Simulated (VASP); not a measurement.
These are PBE GGA, VASP's PBE PAW potentials (set 64) (plane waves; VASP) values and carry that method's errors.

Input for VASP

File KPOINTS:
```
k-points along high-symmetry lines
10
Line-mode
Reciprocal
  0.000000   0.000000   0.000000 ! GAMMA
  0.500000  -0.000000   0.000000 ! M

  0.500000  -0.000000   0.000000 ! M
  0.333333   0.333333   0.000000 ! K

  0.333333   0.333333   0.000000 ! K
  0.000000   0.000000   0.000000 ! GAMMA

  0.000000   0.000000   0.000000 ! GAMMA
  0.000000   0.000000   0.500000 ! A

  0.000000   0.000000   0.500000 ! A
  0.500000  -0.000000   0.500000 ! L

  0.500000  -0.000000   0.500000 ! L
  0.333333   0.333333   0.500000 ! H

  0.333333   0.333333   0.500000 ! H
  0.000000   0.000000   0.500000 ! A

  0.500000  -0.000000   0.500000 ! L
  0.500000  -0.000000   0.000000 ! M

  0.333333   0.333333   0.500000 ! H
  0.333333   0.333333   0.000000 ! K
```

INCAR:
```
# general
SYSTEM  = WSi
PREC    = Accurate
ENCUT   = 400   # plane-wave cut-off (eV)
LREAL   = .FALSE.   # projection in real space or not
LASPH   = .TRUE.
ICHARG  = 11

# electronic loop
EDIFF   = 1E-7   # SCF stop (eV)
NELM    = 100   # most electronic steps
ALGO    = Normal   # blocked Davidson
LMAXMIX = 6   # l cut-off of mixed one-centre charges

# smearing
ISMEAR  = 0
SIGMA   = 0.05   # width (eV)

# functional
GGA     = PE   # PBE

# output
LWAVE   = .FALSE.
LCHARG  = .FALSE.
LORBIT  = 11   # lm-projected
```

**POSCAR**
```
WSi
1
    4.2432345080    -0.0000000000     0.0000000000
   -2.1216172539     3.6747487381     0.0000000000
    0.0000000000     0.0000000000     4.8795188627
W Si
2 2
Direct
  0.3333330000   0.6666670000   0.9375017581
  0.6666670000   0.3333330000   0.4375017581
  0.3333330000   0.6666670000   0.4374982419
  0.6666670000   0.3333330000   0.9374982419
```

POTCAR, in this order: W_sv Si (PBE.64 set). Program: vasp_std. Read from the step before: CHGCAR.

The run wrote:

### OSZICAR
```
       N       E                     dE             d eps       ncg     rms          rms(c)
DAV:   1     0.308436127509E+03    0.30844E+03   -0.19103E+04  4592   0.139E+03
DAV:   2    -0.209381988967E+02   -0.32937E+03   -0.32334E+03  4522   0.420E+02
DAV:   3    -0.339719051143E+02   -0.13034E+02   -0.12712E+02  5326   0.763E+01
DAV:   4    -0.342544549424E+02   -0.28255E+00   -0.28156E+00  4622   0.112E+01
DAV:   5    -0.342612120815E+02   -0.67571E-02   -0.67530E-02  5066   0.174E+00
DAV:   6    -0.342613819944E+02   -0.16991E-03   -0.16988E-03  4666   0.301E-01
DAV:   7    -0.342613882888E+02   -0.62944E-05   -0.62949E-05  5154   0.576E-02
DAV:   8    -0.342613885553E+02   -0.26643E-06   -0.26672E-06  4476   0.119E-02
DAV:   9    -0.342613885648E+02   -0.95483E-08   -0.95776E-08  3514   0.254E-03
   1 F= -.34261389E+02 E0= -.34258450E+02  d E =-.587794E-02
```

File OUTCAR:
```
 val. band max:        7.6469548348   @ k =   0.5000   0.0000   0.3333

 cond. band min:       7.6497768497   @ k =   0.4259   0.1481   0.0000



 k-point     1 :       0.0000    0.0000    0.0000
  band No.  band energies     occupation
      1     -66.5410      2.00000
      2     -66.5334      2.00000
      3     -30.9378      2.00000
      4     -30.8094      2.00000
      5     -30.7917      2.00000
      6     -30.7917      2.00000
      7     -30.7377      2.00000
      8     -30.7377      2.00000
      9      -3.4217      2.00000
     10      -0.5702      2.00000
     11       4.1569      2.00000
     12       4.1569      2.00000
     13       4.3779      2.00000
     14       4.3779      2.00000
     15       4.4249      2.00000
     16       5.5372      2.00000
     17       5.5373      2.00000
     18       6.4431      2.00000
     19       8.3347      0.00000
     20       8.3347      0.00000
     21       9.1523      0.00000
     22      10.3137      0.00000

 k-point     2 :       0.0556    0.0000    0.0000
  band No.  band energies     occupation
      1     -66.5409      2.00000
      2     -66.5335      2.00000
      3     -30.9369      2.00000
      4     -30.8103      2.00000
      5     -30.7920      2.00000
      6     -30.7918      2.00000
      7     -30.7384      2.00000
      8     -30.7376      2.00000
      9      -3.3901      2.00000
     10      -0.5604      2.00000
     11       4.1255      2.00000
     12       4.1700      2.00000
     13       4.3388      2.00000
     14       4.4161      2.00000
     15       4.4217      2.00000
     16       5.5026      2.00000
     17       5.5131      2.00000
     18       6.4891      2.00000
     19       8.3647      0.00000
     20       8.3873      0.00000
     21       9.1530      0.00000
     22      10.3373      0.00000

 k-point     3 :       0.1111    0.0000    0.0000
  band No.  band energies     occupation
      1     -66.5408      2.00000
      2     -66.5336      2.00000
...
```

This cell is a metal: the band maximum and minimum printed above are only the states just below and above the Fermi level at the sampled k-points, not the edges of a gap. The density is held fixed in this step, so its total energy and stress have no physical meaning. Unless said otherwise, spin-orbit coupling is left out, though it shifts the bands of the heavy elements here.

The structure was generated: WSi was put into the wurtzite type (P6_3mc), which need not be its known phase. It was relaxed first, which changed the volume by -39 %. The relaxed cell has space group P6_3/mmc.
